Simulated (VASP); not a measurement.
# KCl in VASP: further runs

KCl is run at these levels: PBE; tasks: single point, molecular dynamics.

Everything below comes from runs of VASP 6.6.1. Logs are shortened: lines on timing, memory, paths and dates and some standing lists are left out, and cuts for length are marked.

**1. The cell of the first run**

The typed cell holds 16 atoms: a = 9.920 Å, b = 9.920 Å, c = 9.920 Å, α = 60.00°, β = 60.00°, γ = 60.00°.

**2. Single point, PBE**

Contents of INCAR:

```
SYSTEM = KCl
  PREC = Accurate
  ENCUT = 520
  EDIFF = 1E-7
  ISMEAR = -1
  SIGMA = 0.026
  LREAL = Auto
  LASPH = .True.
  NELM = 100
  ALGO = Normal
  ISIF = 2
  LWAVE = .False.
  LCHARG = .False.
  GGA = PE
  NBANDS = 78
```

Contents of KPOINTS:

```
regular mesh
0
Gamma
  2 2 2
  0 0 0
```

Contents of POSCAR:

```
KCl
1.0
    0.0000000000      7.0145657209      7.0145657209
    7.0145657209      0.0000000000      7.0145657209
    7.0145657209      7.0145657209      0.0000000000
K Cl
8 8
Direct
   -0.0010605788      0.0039062290     -0.0044409734
    0.0014216133      0.0006281216      0.5049196402
   -0.0061219756      0.5013249772     -0.0018156505
   -0.0008531533      0.5011504119      0.5016063203
    0.5024464294     -0.0040761611     -0.0003192642
    0.5034223273     -0.0032930050      0.4992770956
    0.4953949593      0.5029422548      0.0030970556
    0.4991820790      0.5049492215      0.4972392645
    0.1222486230      0.1220427656      0.1267223140
    0.1323612233      0.1207921536      0.6224337577
    0.1251324080      0.6303539914      0.1221878209
    0.1230949334      0.6221626076      0.6228249437
    0.6240921640      0.1253833145      0.1242020582
    0.6247831547      0.1234521900      0.6266531208
    0.6222174934      0.6269775885      0.1285339016
    0.6292972617      0.6217877448      0.6270140127
```

Potentials or basis: VASP PAW PBE potentials, release 64 (K_sv, Cl).

Launch:

```sh
$ cat potpaw_PBE.64/K_sv/POTCAR potpaw_PBE.64/Cl/POTCAR > POTCAR
$ mpirun -np 1 vasp_std > vasp.out
```

OUTCAR:

```text
SYSTEM = KCl
   PREC = Accurate
   ENCUT = 520
   EDIFF = 1E-7
   ISMEAR = -1
   LREAL = Auto
   LASPH = .True.
   NELM = 100
   ISIF = 2
   GGA = PE

 ion  position               nearest neighbor table
   1  0.999  0.004  0.996-   9 3.02  10 3.02  11 3.03  13 3.04
   2  0.001  0.001  0.505-  10 2.99  14 3.05   9 3.06  12 3.07
   3  0.994  0.501  0.998-  15 3.01  12 3.04   9 3.07  11 3.11
   4  0.999  0.501  0.502-  12 2.97  16 3.00  11 3.07  10 3.08
   5  0.502  0.996  1.000-  15 2.99  14 3.02  13 3.04   9 3.08
   6  0.503  0.997  0.499-  10 3.01  16 3.04  13 3.04  14 3.04
[... 8 lines left out ...]
  15  0.622  0.627  0.129-   8 2.99   5 2.99   3 3.01   7 3.05
  16  0.629  0.622  0.627-   4 3.00   6 3.04   7 3.05   8 3.05

  LATTYP: Found a face centered cubic cell.
 ALAT       =    14.0291314418

  Lattice vectors:

 A1 = (   0.0000000000,   7.0145657209,   7.0145657209)
 A2 = (   7.0145657209,   0.0000000000,   7.0145657209)
 A3 = (   7.0145657209,   7.0145657209,   0.0000000000)

Analysis of symmetry for initial positions (statically):
=====================================================================
 Subroutine PRICEL returns:
 Original cell was already a primitive cell.

 Routine SETGRP: Setting up the symmetry group for a
 face centered cubic supercell.

 Subroutine GETGRP returns: Found  1 space group operations
 (whereof  1 operations were pure point group operations)
 out of a pool of 48 trial point group operations.

The static configuration has the point symmetry C_1 .

Analysis of symmetry for dynamics (positions and initial velocities):
=====================================================================
 Subroutine PRICEL returns:
 Original cell was already a primitive cell.

 Routine SETGRP: Setting up the symmetry group for a
 face centered cubic supercell.

 Subroutine GETGRP returns: Found  1 space group operations
 (whereof  1 operations were pure point group operations)
 out of a pool of 48 trial point group operations.

The dynamic configuration has the point symmetry C_1 .

 Subroutine INISYM returns: Found  1 space group operations
 (whereof  1 operations are pure point group operations),
 and found     1 'primitive' translations

----------------------------------------------------------------------------------------

                                     Primitive cell

  volume of cell :     690.2912

  direct lattice vectors                    reciprocal lattice vectors
     0.000000000  7.014565721  7.014565721    -0.071280250  0.071280250  0.071280250
     7.014565721  0.000000000  7.014565721     0.071280250 -0.071280250  0.071280250
     7.014565721  7.014565721  0.000000000     0.071280250  0.071280250 -0.071280250

  length of vectors
     9.920093977  9.920093977  9.920093977     0.123461015  0.123461015  0.123461015

  position of ions in fractional coordinates (direct lattice)
     0.998939421  0.003906229  0.995559027
     0.001421613  0.000628122  0.504919640
     0.993878024  0.501324977  0.998184350
     0.999146847  0.501150412  0.501606320
     0.502446429  0.995923839  0.999680736
     0.503422327  0.996706995  0.499277096
[... 8 lines left out ...]
     0.622217493  0.626977588  0.128533902
     0.629297262  0.621787745  0.627014013

  ion indices of the primitive-cell ions
   primitive index   ion index
                 1           1
                 2           2
                 3           3
                 4           4
                 5           5
                 6           6
[... 8 lines left out ...]
                15          15
                16          16

----------------------------------------------------------------------------------------

 KPOINTS: regular mesh

Automatic generation of k-mesh.
 Grid dimensions read from file:
 generate k-points for:    2    2    2

 Generating k-lattice:

  Cartesian coordinates                     Fractional coordinates (reciprocal lattice)
    -0.035640125  0.035640125  0.035640125     0.500000000  0.000000000  0.000000000
     0.035640125 -0.035640125  0.035640125     0.000000000  0.500000000  0.000000000
     0.035640125  0.035640125 -0.035640125     0.000000000  0.000000000  0.500000000

  Length of vectors
     0.061730508  0.061730508  0.061730508

  Shift w.r.t. Gamma in fractional coordinates (k-lattice)
     0.000000000  0.000000000  0.000000000

 Subroutine IBZKPT returns following result:
 ===========================================

 Found      8 irreducible k-points:

 Following reciprocal coordinates:
            Coordinates               Weight
  0.000000  0.000000  0.000000      1.000000
  0.500000  0.000000  0.000000      1.000000
  0.000000  0.500000  0.000000      1.000000
  0.000000  0.000000  0.500000      1.000000
  0.500000  0.500000  0.500000      1.000000
  0.500000  0.500000  0.000000      1.000000
  0.000000  0.500000  0.500000      1.000000
  0.500000  0.000000  0.500000      1.000000
   k-points           NKPTS =      8   k-points in BZ     NKDIM =      8   number of bands    NBANDS=     78
   number of dos      NEDOS =    301   number of ions     NIONS =     16
   total plane-waves  NPLWV = 512000
   dimension x,y,z NGX =    80 NGY =   80 NGZ =   80
   dimension x,y,z NGXF=   160 NGYF=  160 NGZF=  160
   ions per type =               8   8
   NGX,Y,Z   is equivalent  to a cutoff of  13.41, 13.41, 13.41 a.u.
   NGXF,Y,Z  is equivalent  to a cutoff of  26.81, 26.81, 26.81 a.u.
 SYSTEM =  KCl
   PREC   = accura    normal or accurate (medium, high low for compatibility)
   ISTART =      0    job   : 0-new  1-cont  2-samecut
   ICHARG =      2    charge: 1-file 2-atom 10-const
   ISPIN  =      1    spin polarized calculation?
   LNONCOLLINEAR =      F non collinear calculations
   LSORBIT =      F    spin-orbit coupling
   LASPH  =      T    aspherical Exc in radial PAW
   ENCUT  =  520.0 eV  38.22 Ry    6.18 a.u.  18.44 18.44 18.44*2*pi/ulx,y,z
   NELM   =    100;   NELMIN=  2; NELMDL= -5     # of ELM steps
   EDIFF  = 0.1E-06   stopping-criterion for ELM
   LREAL  =      T    real-space projection
   EDIFFG = 0.1E-05   stopping-criterion for IOM
   NSW    =      0    number of steps for IOM
   IBRION =     -1    ionic relax: 0-MD 1-quasi-New 2-CG
   NFREE  =      0    steps in history (QN), initial steepest desc. (CG)
   ISIF   =      2    stress and relaxation
   ISYM   =      2    0-nonsym 1-usesym 2-fastsym
   POTIM  = 0.5000    time-step for ionic-motion
   TEBEG  =    0.0;   TEEND  =   0.0 temperature during run
   PSTRESS=    0.0 pullay stress
   NELECT =     128.0000    total number of electrons
   NUPDOWN=      -1.0000    fix difference up-down
   EMIN   =  10.00;   EMAX   =-10.00  energy-range for DOS
   EFERMI =   0.00;   METHOD = LEGACY
   ISMEAR =    -1;   SIGMA  =   0.03  broadening in eV -4-tet -1-fermi 0-gaus
   EFERMI_NEDOS =   21; number of points for ismear=-14 and -15
   IALGO  =     38    algorithm
   IMIX   =      4    mixing-type and parameters
     AMIX     =   0.40;   BMIX     =  1.00
     AMIX_MAG =   1.60;   BMIX_MAG =  1.00
  volume/ion in A,a.u.               =      43.14       291.14
  Fermi-wavevector in a.u.,A,eV,Ry     =   0.933542  1.764139 11.857496  0.871501
  Thomas-Fermi vector in A             =   2.060255
   LORBIT       =      0    0 simple, 1 ext, 2 COOP (PROOUT), +10 PAW based schemes
   GGA     = PE    functional components
   LHFCALC =     F    Hartree Fock is set to
   AEXX    =    0.0000 exact exchange contribution
   IVDW    =     0    specifies the selected vdW correction
   LEPSILON=     F    determine dielectric tensor
   LRPA    =     F    only Hartree local field effects (RPA)
 non-spin polarized calculation
  energy-cutoff  :      520.00
  volume of cell :      690.29
 maximum number of plane-waves:     18643
 NGX is ok and might be reduce to    80
   NGX = 37   NGY = 37   NGZ = 37

 number of electron     127.9999999 magnetization

 Free energy of the ion-electron system (eV)
  ---------------------------------------------------
  ext. energy  EPLUGINS =         0.00000000
  ---------------------------------------------------
  free energy    TOTEN  =       -52.91942572 eV

  energy without entropy =      -52.91942572  energy(sigma->0) =      -52.91942572

 E-fermi :  -2.4648     XC(G=0):  -6.1180

 val. band max:       -3.1580717952   @ k =   0.0000   0.0000   0.0000
 cond. band min:       1.5628370239   @ k =   0.0000   0.0000   0.0000
 fundamental gap:      4.7209088192
 Fermi energy:        -2.4647686353

 k-point     1 :       0.0000    0.0000    0.0000
  band No.  band energies     occupation
      1     -30.5253      2.00000
      2     -30.4904      2.00000
      3     -30.4596      2.00000
      4     -30.4588      2.00000
      5     -30.4308      2.00000
      6     -30.4272      2.00000
[... 68 lines left out ...]
     75       4.2078      0.00000
     76       4.2431      0.00000

 k-point     2 :       0.5000    0.0000    0.0000
  band No.  band energies     occupation
      1     -30.5253      2.00000
      2     -30.4904      2.00000
      3     -30.4596      2.00000
      4     -30.4588      2.00000
      5     -30.4308      2.00000
      6     -30.4272      2.00000
[... 68 lines left out ...]
     75       4.4843      0.00000
     76       4.4921      0.00000

 k-point     3 :       0.0000    0.5000    0.0000
  band No.  band energies     occupation
      1     -30.5253      2.00000
      2     -30.4904      2.00000
      3     -30.4596      2.00000
      4     -30.4588      2.00000
      5     -30.4308      2.00000
      6     -30.4271      2.00000
[... 384 lines left out ...]
     75       4.7497      0.00000
     76       4.7682      0.00000

 k-point     8 :       0.5000    0.0000    0.5000
  band No.  band energies     occupation
      1     -30.5253      2.00000
      2     -30.4904      2.00000
      3     -30.4596      2.00000
      4     -30.4588      2.00000
      5     -30.4307      2.00000
      6     -30.4271      2.00000
[... 68 lines left out ...]
     75       4.7393      0.00000
     76       4.7798      0.00000
 [bands above 76 left out]

------------------------ aborting loop because EDIFF is reached ----------------------------------------

  FORCE on cell =-STRESS in cart. coord.  units (eV):
  Direction    XX          YY          ZZ          XY          YZ          ZX
  --------------------------------------------------------------------------------------
  -------------------------------------------------------------------------------------
  Total        1.3153358      1.3173714      1.3253589      0.0920232      0.2450083     -0.1609995
  in kB        3.0529160      3.0576406      3.0761798      0.2135874      0.5686684     -0.3736825
  external PRESSURE =       3.0622455 kB  Pullay stress =       0.0000000 kB

 VOLUME and BASIS-vectors are now :
 -----------------------------------------------------------------------------
  energy-cutoff  :      520.00
  volume of cell :      690.29
      direct lattice vectors                 reciprocal lattice vectors
     0.000000000  7.014565721  7.014565721    -0.071280250  0.071280250  0.071280250
     7.014565721  0.000000000  7.014565721     0.071280250 -0.071280250  0.071280250
     7.014565721  7.014565721  0.000000000     0.071280250  0.071280250 -0.071280250

 POSITION                                       TOTAL-FORCE (eV/Angst)
 -----------------------------------------------------------------------------------
      7.01081     13.99054      7.03453         0.014013      0.020049     -0.022669
      3.54620      3.55176      0.01438        -0.083204     -0.080827     -0.045540
     10.51841     13.97345     10.48820        -0.012217      0.114983      0.049886
      7.03390     10.52713     10.52393        -0.131659     -0.030162     -0.009787
     13.99830     10.53677     10.51042         0.098628     -0.075165      0.010541
     10.49368      7.03350     10.52276        -0.012737      0.023662      0.047192
[... 8 lines left out ...]
      5.29959      5.26620      8.76256        -0.070604     -0.016036     -0.015724
      8.75980      8.81248      8.77582         0.023959     -0.041143     -0.053520
 -----------------------------------------------------------------------------------
    total drift:                                0.009350      0.002051      0.005225

  FREE ENERGIE OF THE ION-ELECTRON SYSTEM (eV)
  ---------------------------------------------------
  free  energy   TOTEN  =       -52.9194257212 eV

  energy  without entropy=      -52.9194257212  energy(sigma->0) =      -52.91942572
```

Wall time 14 min (1 thread of Intel Xeon 6975P-C (Granite Rapids), shared host); peak memory 1 GiB.

What came out:

```
Free energy            : -52.9194 eV
Pressure               : 0.3 GPa
Largest force          : 0.136 eV/Å
Band gap on the k mesh : 4.72 eV
```

Forces on the atoms (eV/Å):
```
K    0.014  0.020 -0.023
K   -0.083 -0.081 -0.046
K   -0.012  0.115  0.050
K   -0.132 -0.030 -0.010
K    0.099 -0.075  0.011
K   -0.013  0.024  0.047
K   -0.050  0.029  0.004
K    0.021  0.091 -0.092
Cl   0.042  0.025  0.058
Cl   0.073 -0.032  0.036
Cl  -0.020 -0.049 -0.112
Cl   0.091  0.064  0.079
Cl   0.008 -0.019  0.010
Cl   0.009 -0.025  0.057
Cl  -0.071 -0.016 -0.016
Cl   0.024 -0.041 -0.054
```

Caveat: the atoms stand as in a frame of molecular dynamics.

**3. Single point, PBE**

Contents of INCAR:

```
PREC = Accurate
ENCUT = 520
EDIFF = 1E-6
ISMEAR = -1
SIGMA = 0.026
LREAL = Auto
LASPH = T
NELM = 100
ALGO = Normal
ISIF = 2
LWAVE = F
LCHARG = T
GGA = PE
LELF = T
LVHAR = T
NBANDS = 78
```

Contents of KPOINTS:

```
Automatic mesh
0
Gamma
  2 2 2
```

Contents of POSCAR:

```
KCl
1.0
    0.0000000000      7.0145657209      7.0145657209
    7.0145657209      0.0000000000      7.0145657209
    7.0145657209      7.0145657209      0.0000000000
K Cl
8 8
Direct
   -0.0028506398      0.0082830502     -0.0079545908
    0.0035253073      0.0012333622      0.5090030719
   -0.0101594315      0.5023772162     -0.0059011494
   -0.0030517926      0.5013035931      0.5042401969
    0.5036649652     -0.0062748004     -0.0002952428
    0.5077419104     -0.0056242969      0.4975261675
    0.4917749205      0.5061579920      0.0049202618
    0.4979428006      0.5087064035      0.4957731723
    0.1199211089      0.1174020649      0.1305519880
    0.1380545195      0.1174915929      0.6200740963
    0.1253153132      0.6346004410      0.1195916516
    0.1236127131      0.6198863441      0.6197135607
    0.6221978200      0.1261210651      0.1232618717
    0.6258860027      0.1227155799      0.6269201366
    0.6201086672      0.6290415081      0.1317967550
    0.6325153511      0.6178435947      0.6287474771
```

Potentials or basis: VASP PAW PBE potentials, release 64 (K_sv, Cl).

Launch:

```sh
$ cat potpaw_PBE.64/K_sv/POTCAR potpaw_PBE.64/Cl/POTCAR > POTCAR
$ mpirun -np 1 vasp_std > vasp.out
```

Run time: 18 min. Hardware: 1 thread of Intel Xeon 6975P-C (Granite Rapids), shared host; peak memory 1 GiB.

Results (log left out):

```
Free energy            : -52.8575 eV
Pressure               : 0.3 GPa
Largest force          : 0.278 eV/Å
Band gap on the k mesh : 4.66 eV
```

Forces in eV/Å, atoms in the order of the input:
```
K    0.014  0.045 -0.050
K   -0.160 -0.159 -0.113
K   -0.007  0.215  0.059
K   -0.271 -0.058  0.016
K    0.158 -0.144  0.021
K   -0.011  0.047  0.061
K   -0.077  0.061  0.003
K    0.020  0.163 -0.148
Cl   0.072  0.012  0.124
Cl   0.143 -0.012  0.090
Cl  -0.017 -0.092 -0.194
Cl   0.170  0.099  0.122
Cl   0.021 -0.025  0.037
Cl   0.017 -0.033  0.075
Cl  -0.149 -0.032 -0.019
Cl   0.077 -0.086 -0.083
```

Stress tensor (GPa, compression positive):
```
 0.34  0.06 -0.07
 0.06  0.34  0.12
-0.07  0.12  0.35
```

Levels at points of the mesh, in eV from the valence-band top:
| k point | band 62 | band 63 | band 64 | band 65 | band 66 | band 67 |
| --- | --- | --- | --- | --- | --- | --- |
| (0.00, 0.00, 0.00) | -0.04 | -0.02 | 0.00 | 4.66 | 6.53 | 6.57 |
| (0.50, 0.00, 0.00) | -0.06 | -0.05 | 0.00 | 5.52 | 5.57 | 6.69 |
| (0.00, 0.50, 0.00) | -0.06 | -0.04 | -0.01 | 5.54 | 5.57 | 6.70 |
| (0.00, 0.00, 0.50) | -0.05 | -0.03 | 0.00 | 5.52 | 5.57 | 6.69 |
| (0.50, 0.50, 0.50) | -0.05 | -0.05 | -0.02 | 5.53 | 5.57 | 6.71 |
| (0.50, 0.50, 0.00) | -0.07 | -0.06 | -0.05 | 5.79 | 5.83 | 6.47 |
| (0.00, 0.50, 0.50) | -0.07 | -0.06 | -0.03 | 5.80 | 5.83 | 6.47 |
| (0.50, 0.00, 0.50) | -0.06 | -0.02 | 0.00 | 5.78 | 5.85 | 6.47 |

Caveat: the atoms stand as in a frame of molecular dynamics.

**4. Molecular dynamics, PBE**

Contents of INCAR:

```
PREC = Accurate
ENCUT = 520
EDIFF = 1E-5
ISMEAR = -1
SIGMA = 0.026
LREAL = Auto
LASPH = True
NELM = 100
ALGO = Normal
ISIF = 2
LWAVE = False
LCHARG = False
GGA = PE
IBRION = 0
NSW = 20
POTIM = 1.5
TEBEG = 300.0
TEEND = 300.0
ISYM = 0
NELMIN = 4
RANDOM_SEED = 3522 0 0
MDALGO = 3
LANGEVIN_GAMMA = 10 10
```

KPOINTS is that of step 3.

Contents of POSCAR:

```
KCl
1.0
    0.0000000000      7.0145657209      7.0145657209
    7.0145657209      0.0000000000      7.0145657209
    7.0145657209      7.0145657209      0.0000000000
K Cl
8 8
Direct
    0.0000000000      0.0000000000      0.0000000000
    0.0000000000      0.0000000000      0.5000000000
    0.0000000000      0.5000000000      0.0000000000
    0.0000000000      0.5000000000      0.5000000000
    0.5000000000      0.0000000000      0.0000000000
    0.5000000000      0.0000000000      0.5000000000
    0.5000000000      0.5000000000      0.0000000000
    0.5000000000      0.5000000000      0.5000000000
    0.1250000000      0.1250000000      0.1250000000
    0.1250000000      0.1250000000      0.6250000000
    0.1250000000      0.6250000000      0.1250000000
    0.1250000000      0.6250000000      0.6250000000
    0.6250000000      0.1250000000      0.1250000000
    0.6250000000      0.1250000000      0.6250000000
    0.6250000000      0.6250000000      0.1250000000
    0.6250000000      0.6250000000      0.6250000000
```

Launch:

```sh
$ cat potpaw_PBE.64/K_sv/POTCAR potpaw_PBE.64/Cl/POTCAR > POTCAR
$ mpirun -np 1 vasp_std > vasp.out
```

It took 1.7 h on 1 thread of Intel Xeon Platinum 8259CL at 2.50GHz (Skylake/Cascade Lake), shared host; peak memory 1.6 GiB.

The path:
| step | potential energy change (eV) | largest force (eV/Å) | pressure (GPa) | volume (Å³) | temperature (K) |
| --- | --- | --- | --- | --- | --- |
| 1 | 0.0000 | 0.0001 | 0.27 | 690.29 | 302 |
| 2 | 0.0004 | 0.0227 | 0.28 | 690.29 | 287 |
| 3 | 0.0019 | 0.0413 | 0.28 | 690.29 | 266 |
| 4 | 0.0043 | 0.0704 | 0.28 | 690.29 | 260 |
| 5 | 0.0076 | 0.0965 | 0.29 | 690.29 | 254 |
| 6 | 0.0118 | 0.1191 | 0.29 | 690.29 | 240 |
| 7 | 0.0165 | 0.1420 | 0.30 | 690.29 | 231 |
| 8 | 0.0217 | 0.1624 | 0.30 | 690.29 | 231 |
| 9 | 0.0275 | 0.1777 | 0.30 | 690.29 | 228 |
| 10 | 0.0337 | 0.1913 | 0.31 | 690.29 | 205 |
| 11 | 0.0398 | 0.2079 | 0.31 | 690.29 | 187 |
| 12 | 0.0464 | 0.2226 | 0.32 | 690.29 | 190 |
| 13 | 0.0529 | 0.2341 | 0.32 | 690.29 | 194 |
| 14 | 0.0591 | 0.2434 | 0.32 | 690.29 | 198 |
| 15 | 0.0658 | 0.2532 | 0.33 | 690.29 | 197 |
| 16 | 0.0723 | 0.2641 | 0.33 | 690.29 | 191 |
| 17 | 0.0782 | 0.2670 | 0.33 | 690.29 | 190 |
| 18 | 0.0835 | 0.2684 | 0.34 | 690.29 | 199 |
| 19 | 0.0890 | 0.2727 | 0.34 | 690.29 | 202 |
| 20 | 0.0944 | 0.2738 | 0.34 | 690.29 | 200 |

Caveat: the k points lie up to 0.39 Å⁻¹ apart.

**5. Summary**

| task | cell | gap on the mesh (eV) | pressure (GPa) | largest force (eV/Å) |
| --- | --- | --- | --- | --- |
| single point | as given, atomic positions A | 4.72 | 0.3 | 0.14 |
| single point | as given, atomic positions B | 4.66 | 0.3 | 0.28 |
| molecular dynamics | as given, atomic positions C | - | - | - |

Alike in all rows: level PBE; potentials or basis VASP PAW PBE potentials, release 64 (K_sv, Cl); no spin polarisation; k mesh 2 × 2 × 2; cutoff (eV) 520; smearing fermi-dirac 0.026 eV.

Caveats: some runs use coarse meshes; the atoms stand as in a frame of molecular dynamics (at least some runs).

Total energies depend on the potentials used, so only differences within one code and one set of settings carry meaning.
